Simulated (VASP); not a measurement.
# CuHgF (Ama2) in VASP: single point with HSE06

Aim: the single point of CuHgF with HSE06.

Everything below comes from runs of VASP 6.6.1. Logs are shortened: lines on timing, memory, paths and dates and some standing lists are left out, and cuts for length are marked.

### 1 The crystal as given

It takes space group Ama2 (No. 40, orthorhombic). The conventional cell has a = 4.600 Å, b = 9.259 Å, c = 5.335 Å, α = 90.00°, β = 90.00°, γ = 90.00°. F (site symmetry m) is surrounded by 2 Cu at 1.68 Å. Around Hg (site symmetry m) lie 4 F at 2.69 to 2.92 Å. Cu (site symmetry 2) is surrounded by 2 F at 1.68 Å.

The cell was built by a generator and needn't be a form met in nature.

### 2 Single point, HSE06

POSCAR reads:

```
CuHgF
1.0
   -4.5996022300      0.0000000000      0.0000000000
    0.0000000000      0.0000000000      5.3348515200
    0.0000000000      4.6294457400      2.6674252600
F Hg Cu
2 2 2
Direct
    0.7500000000      0.1337000000      0.7342000000
    0.2500000000      0.8679000000      0.2658000000
    0.7500000000      0.6725000000      0.6550000000
    0.2500000000      0.3275000000      0.3450000000
    0.0000000000      0.0062000000      0.0000000000
    0.5000000000      0.0062000000      0.0000000000
```

INCAR.step1 reads:

```
SYSTEM = CuHgF
PREC     = Accurate       ! precision mode
ENCUT    = 520            ! plane-wave cutoff, eV
EDIFF    = 1E-5           ! SCF threshold, eV
ISMEAR   = -1             ! smearing method
SIGMA    = 0.1            ! smearing width, eV
LREAL    = .FALSE.        ! projectors in reciprocal space
LASPH    = .TRUE.         ! aspherical terms in the spheres
NELM     = 100            ! most SCF steps
ALGO     = Normal         ! electronic algorithm
ISIF     = 2              ! what is computed and relaxed
LWAVE    = .TRUE.         ! write WAVECAR
LCHARG   = .FALSE.        ! write CHGCAR
GGA      = PE             ! functional
NBANDS   = 39             ! bands
```

INCAR.step2 reads:

```
SYSTEM = CuHgF
PREC     = Accurate       ! precision mode
ENCUT    = 520            ! plane-wave cutoff, eV
EDIFF    = 1E-6           ! SCF threshold, eV
ISMEAR   = -1             ! smearing method
SIGMA    = 0.1            ! smearing width, eV
LREAL    = .FALSE.        ! projectors in reciprocal space
LASPH    = .TRUE.         ! aspherical terms in the spheres
NELM     = 100            ! most SCF steps
ALGO     = Normal         ! electronic algorithm
ISIF     = 2              ! what is computed and relaxed
LWAVE    = .FALSE.        ! write WAVECAR
LCHARG   = .FALSE.        ! write CHGCAR
GGA      = PE             ! functional
LHFCALC  = .TRUE.         ! exact exchange
HFSCREEN = 0.2079         ! screening, 1/A
PRECFOCK = Fast         
ISTART   = 1            
NBANDS   = 39             ! bands
```

KPOINTS reads:

```
regular mesh
0
G
  2 2 2
  0 0 0
```

Potentials or basis: VASP PAW PBE potentials, release 64 (F, Hg, Cu).

Launch:

```sh
cat potpaw_PBE.64/F/POTCAR potpaw_PBE.64/Hg/POTCAR potpaw_PBE.64/Cu/POTCAR > POTCAR
cp INCAR.step1 INCAR
mpirun -np 1 vasp_std > vasp.out
cp INCAR.step2 INCAR
mpirun -np 1 vasp_std > vasp.out
```

OUTCAR:

```text
SYSTEM = CuHgF
   PREC = Accurate
   ENCUT = 520
   EDIFF = 1E-6
   ISMEAR = -1
   LREAL = .FALSE.
   LASPH = .TRUE.
   NELM = 100
   ISIF = 2
   GGA = PE
   LHFCALC = .TRUE.
   HFSCREEN = 0.2079
   PRECFOCK = Fast
   ISTART = 1

 ion  position               nearest neighbor table
   1  0.750  0.134  0.734-   5 1.68   6 1.68   3 2.69   3 2.70
   2  0.250  0.868  0.266-   5 1.68   6 1.68   4 2.69   4 2.70
   3  0.750  0.672  0.655-   1 2.69   1 2.70   6 3.24   5 3.24   5 3.29   6 3.29   4 3.80   4 3.80
                             4 3.80   4 3.80
   4  0.250  0.328  0.345-   2 2.69   2 2.70   6 3.24   5 3.24   5 3.29   6 3.29   3 3.80   3 3.80
                             3 3.80   3 3.80
   5  0.000  0.006  0.000-   1 1.68   2 1.68   6 2.30   6 2.30   4 3.24   3 3.24   4 3.29   3 3.29

   6  0.500  0.006  0.000-   1 1.68   2 1.68   5 2.30   5 2.30   4 3.24   3 3.24   4 3.29   3 3.29

  LATTYP: Found a base centered orthorhombic cell.
 ALAT       =     5.3348515200
 B/A-ratio  =     1.7355481114
 C/A-ratio  =     0.8621799900

  Lattice vectors:

 A1 = (   0.0000000000,  -4.6294457400,   2.6674262600)
 A2 = (   0.0000000000,   4.6294457400,   2.6674252600)
 A3 = (  -4.5996022300,   0.0000000000,   0.0000000000)

Analysis of symmetry for initial positions (statically):
=====================================================================
 Subroutine PRICEL returns:
 Original cell was already a primitive cell.

 Routine SETGRP: Setting up the symmetry group for a
 base centered orthorhombic supercell.

 Subroutine GETGRP returns: Found  4 space group operations
 (whereof  2 operations were pure point group operations)
 out of a pool of  8 trial point group operations.

The static configuration has the point symmetry C_2 .
 The point group associated with its full space group is C_2v.

Analysis of symmetry for dynamics (positions and initial velocities):
=====================================================================
 Subroutine PRICEL returns:
 Original cell was already a primitive cell.

 Routine SETGRP: Setting up the symmetry group for a
 base centered orthorhombic supercell.

 Subroutine GETGRP returns: Found  4 space group operations
 (whereof  2 operations were pure point group operations)
 out of a pool of  8 trial point group operations.

The dynamic configuration has the point symmetry C_2 .
 The point group associated with its full space group is C_2v.

 Subroutine INISYM returns: Found  4 space group operations
 (whereof  2 operations are pure point group operations),
 and found     1 'primitive' translations

----------------------------------------------------------------------------------------

                                     Primitive cell

  volume of cell :     113.5982

  direct lattice vectors                    reciprocal lattice vectors
    -4.599602230  0.000000000  0.000000000    -0.217410104  0.000000000  0.000000000
     0.000000000  0.000000000  5.334851520     0.000000000 -0.108004270  0.187446641
     0.000000000  4.629445740  2.667425260     0.000000000  0.216008580  0.000000000

  length of vectors
     4.599602230  5.334851520  5.342932283     0.217410104  0.216335771  0.216008580

  position of ions in fractional coordinates (direct lattice)
     0.750000000  0.133700000  0.734200000
     0.250000000  0.867900000  0.265800000
     0.750000000  0.672500000  0.655000000
     0.250000000  0.327500000  0.345000000
     0.000000000  0.006200000  0.000000000
     0.500000000  0.006200000  0.000000000

  ion indices of the primitive-cell ions
   primitive index   ion index
                 1           1
                 2           2
                 3           3
                 4           4
                 5           5
                 6           6

----------------------------------------------------------------------------------------

 KPOINTS: regular mesh

Automatic generation of k-mesh.
 Grid dimensions read from file:
 generate k-points for:    2    2    2

 Generating k-lattice:

  Cartesian coordinates                     Fractional coordinates (reciprocal lattice)
    -0.108705052  0.000000000  0.000000000     0.500000000  0.000000000  0.000000000
     0.000000000 -0.054002135  0.093723321     0.000000000  0.500000000  0.000000000
     0.000000000  0.108004290  0.000000000     0.000000000  0.000000000  0.500000000

  Length of vectors
     0.108705052  0.108167885  0.108004290

  Shift w.r.t. Gamma in fractional coordinates (k-lattice)
     0.000000000  0.000000000  0.000000000

 Subroutine IBZKPT returns following result:
 ===========================================

 Found      6 irreducible k-points:

 Following reciprocal coordinates:
            Coordinates               Weight
  0.000000  0.000000  0.000000      1.000000
  0.500000  0.000000  0.000000      1.000000
  0.000000  0.500000 -0.000000      2.000000
  0.500000  0.500000 -0.000000      2.000000
  0.000000  0.000000  0.500000      1.000000
  0.500000  0.000000  0.500000      1.000000
   k-points           NKPTS =      6   k-points in BZ     NKDIM =      8   number of bands    NBANDS=     39
   number of dos      NEDOS =    301   number of ions     NIONS =      6
   total plane-waves  NPLWV =  57600
   dimension x,y,z NGX =    36 NGY =   40 NGZ =   40
   dimension x,y,z NGXF=    72 NGYF=   80 NGZF=   80
   ions per type =               2   2   2
   NGX,Y,Z   is equivalent  to a cutoff of  13.01, 12.46, 12.45 a.u.
   NGXF,Y,Z  is equivalent  to a cutoff of  26.02, 24.93, 24.89 a.u.
 SYSTEM =  CuHgF
   PREC   = accura    normal or accurate (medium, high low for compatibility)
   ISTART =      1    job   : 0-new  1-cont  2-samecut
   ICHARG =      0    charge: 1-file 2-atom 10-const
   ISPIN  =      1    spin polarized calculation?
   LNONCOLLINEAR =      F non collinear calculations
   LSORBIT =      F    spin-orbit coupling
   LASPH  =      T    aspherical Exc in radial PAW
   ENCUT  =  520.0 eV  38.22 Ry    6.18 a.u.   8.55  9.92  9.93*2*pi/ulx,y,z
   NELM   =    100;   NELMIN=  2; NELMDL=  0     # of ELM steps
   EDIFF  = 0.1E-05   stopping-criterion for ELM
   LREAL  =      F    real-space projection
   EDIFFG = 0.1E-04   stopping-criterion for IOM
   NSW    =      0    number of steps for IOM
   IBRION =     -1    ionic relax: 0-MD 1-quasi-New 2-CG
   NFREE  =      0    steps in history (QN), initial steepest desc. (CG)
   ISIF   =      2    stress and relaxation
   ISYM   =      3    0-nonsym 1-usesym 2-fastsym
   POTIM  = 0.5000    time-step for ionic-motion
   TEBEG  =    0.0;   TEEND  =   0.0 temperature during run
   PSTRESS=    0.0 pullay stress
   NELECT =      60.0000    total number of electrons
   NUPDOWN=      -1.0000    fix difference up-down
   EMIN   =  10.00;   EMAX   =-10.00  energy-range for DOS
   EFERMI =   0.00;   METHOD = LEGACY
   ISMEAR =    -1;   SIGMA  =   0.10  broadening in eV -4-tet -1-fermi 0-gaus
   EFERMI_NEDOS =   21; number of points for ismear=-14 and -15
   IALGO  =     38    algorithm
   IMIX   =      1    mixing-type and parameters
     AMIX     =   0.40;   BMIX     =  1.00
     AMIX_MAG =   1.60;   BMIX_MAG =  1.00
  volume/ion in A,a.u.               =      18.93       127.77
  Fermi-wavevector in a.u.,A,eV,Ry     =   1.323330  2.500730 23.826541  1.751201
  Thomas-Fermi vector in A             =   2.452946
   LORBIT       =      0    0 simple, 1 ext, 2 COOP (PROOUT), +10 PAW based schemes
   GGA     = PE    functional components
   LHFCALC =     T    Hartree Fock is set to
   PRECFOCK=fast      Normal, Fast or Accurate (Low or Medium for compatibility)
   ENCUT4O =  -1.0   cutoff for four orbital integrals eV
   NKREDX  =     1    reduce k-point grid by
   NKREDY  =     1    reduce k-point grid by
   NKREDZ  =     1    reduce k-point grid by
   AEXX    =    0.2500 exact exchange contribution
   HFSCREEN=    0.2079 screening length (either q_TF or 0.3 A-1)
   HFSCREENC=   0.2079 screening length for correlation (either q_TF or 0.3 A-1)
   ENCUTFOCK=  -1.0 apply spherical cutoff to Coloumb kernel
   IVDW    =     0    specifies the selected vdW correction
   LEPSILON=     F    determine dielectric tensor
   LRPA    =     F    only Hartree local field effects (RPA)
 non-spin polarized calculation
  energy-cutoff  :      520.00
  volume of cell :      113.60
 maximum number of plane-waves:      3096
 NGX is ok and might be reduce to    36
  NGX = 20; NGY = 24; NGZ = 24

 number of electron      59.9999986 magnetization

 Free energy of the ion-electron system (eV)
  ---------------------------------------------------
  ext. energy  EPLUGINS =         0.00000000
  ---------------------------------------------------
  free energy    TOTEN  =       -15.95017074 eV

  energy without entropy =      -15.95015210  energy(sigma->0) =      -15.95016142

 E-fermi :   2.1291     XC(G=0):  -7.9769

 val. band max:        1.0894131574   @ k =   0.0000   0.0000   0.0000
 cond. band min:       3.2368055992   @ k =   0.0000   0.5000  -0.0000
 fundamental gap:      2.1473924418
 Fermi energy:         2.1290956288

 k-point     1 :       0.0000    0.0000    0.0000
  band No.  band energies     occupation
      1     -27.3744      2.00000
      2     -26.8767      2.00000
      3      -8.7793      2.00000
      4      -8.7672      2.00000
      5      -7.5991      2.00000
      6      -7.0235      2.00000
[... 31 lines left out ...]
     38      11.4030      0.00000
     39      11.4334      0.00000

 k-point     2 :       0.5000    0.0000    0.0000
  band No.  band energies     occupation
      1     -27.1266      2.00000
      2     -27.1266      2.00000
      3      -8.4190      2.00000
      4      -8.4190      2.00000
      5      -7.5134      2.00000
      6      -7.5134      2.00000
[... 31 lines left out ...]
     38       8.8300      0.00000
     39       9.0843      0.00000

 k-point     3 :       0.0000    0.5000   -0.0000
  band No.  band energies     occupation
      1     -27.3652      2.00000
      2     -26.8774      2.00000
      3      -8.7741      2.00000
      4      -8.7454      2.00000
      5      -7.9347      2.00000
      6      -7.3964      2.00000
[... 31 lines left out ...]
     38      10.1893      0.00000
     39      11.4924      0.00000

 k-point     4 :       0.5000    0.5000   -0.0000
  band No.  band energies     occupation
      1     -27.1215      2.00000
      2     -27.1215      2.00000
      3      -8.4794      2.00000
      4      -8.4690      2.00000
      5      -7.6601      2.00000
      6      -7.6596      2.00000
[... 31 lines left out ...]
     38      11.4390      0.00000
     39      12.9100      0.00000

 k-point     5 :       0.0000    0.0000    0.5000
  band No.  band energies     occupation
      1     -27.3644      2.00000
      2     -26.8873      2.00000
      3      -8.7373      2.00000
      4      -8.7301      2.00000
      5      -7.5746      2.00000
      6      -7.1039      2.00000
[... 31 lines left out ...]
     38      11.1679      0.00000
     39      11.5055      0.00000

 k-point     6 :       0.5000    0.0000    0.5000
  band No.  band energies     occupation
      1     -27.1258      2.00000
      2     -27.1258      2.00000
      3      -8.4971      2.00000
      4      -8.4971      2.00000
      5      -7.4262      2.00000
      6      -7.4262      2.00000
[... 31 lines left out ...]
     38      12.1811      0.00000
     39      12.5565      0.00000

------------------------ aborting loop because EDIFF is reached ----------------------------------------

  FORCE on cell =-STRESS in cart. coord.  units (eV):
  Direction    XX          YY          ZZ          XY          YZ          ZX
  --------------------------------------------------------------------------------------
  -------------------------------------------------------------------------------------
  Total       21.6907336     15.1095939      8.2216442      0.0000000     -0.0000016      0.0000000
  in kB      305.9237626    213.1040801    115.9571820      0.0000000     -0.0000230      0.0000000
  external PRESSURE =     211.6616749 kB  Pullay stress =       0.0000000 kB

 VOLUME and BASIS-vectors are now :
 -----------------------------------------------------------------------------
  energy-cutoff  :      520.00
  volume of cell :      113.60
      direct lattice vectors                 reciprocal lattice vectors
    -4.599602230  0.000000000  0.000000000    -0.217410104  0.000000000  0.000000000
     0.000000000  0.000000000  5.334851520     0.000000000 -0.108004270  0.187446641
     0.000000000  4.629445740  2.667425260     0.000000000  0.216008580  0.000000000

 POSITION                                       TOTAL-FORCE (eV/Angst)
 -----------------------------------------------------------------------------------
     -3.44970      3.39894      2.67169         0.000000     -5.237742     -0.103101
     -1.14990      1.23051      5.33912         0.000000      5.237742     -0.103102
     -3.44970      3.03229      5.33485        -0.000000      0.325418      0.036207
     -1.14990      1.59716      2.66743         0.000000     -0.325418      0.036207
      0.00000      0.00000      0.03308         0.000000      0.000000      0.066895
     -2.29980      0.00000      0.03308         0.000000      0.000000      0.066895
 -----------------------------------------------------------------------------------
    total drift:                                0.000003      0.000005     -0.000509

  FREE ENERGIE OF THE ION-ELECTRON SYSTEM (eV)
  ---------------------------------------------------
  free  energy   TOTEN  =       -15.9501707439 eV

  energy  without entropy=      -15.9501520985  energy(sigma->0) =      -15.95016142
```

Wall time 4.8 min (1 thread of Intel Xeon Platinum 8488C (Sapphire Rapids), shared host); peak memory 0.36 GiB.

What came out:

* Free energy: -15.9502 eV
* Pressure: 21.2 GPa
* Largest force: 5.239 eV/Å
* Band gap on the k mesh: 2.15 eV, indirect (least direct gap 2.73 eV)

Forces in eV/Å, atoms in the order of the input:
```
F    0.000 -5.238 -0.103
F    0.000  5.238 -0.103
Hg   0.000  0.325  0.036
Hg   0.000 -0.325  0.036
Cu   0.000  0.000  0.067
Cu   0.000  0.000  0.067
```

Caveat: the k mesh is coarse (spacing up to 0.68 Å⁻¹), so the values aren't converged, least of all with exact exchange; so large a pressure means that the cell lies far from this level's equilibrium, or that cutoff or potentials fall short; the potentials were made for another functional, which shifts forces and pressure; spin-orbit coupling is left out, which moves the levels of the heavy elements. A k mesh can miss the band edges.
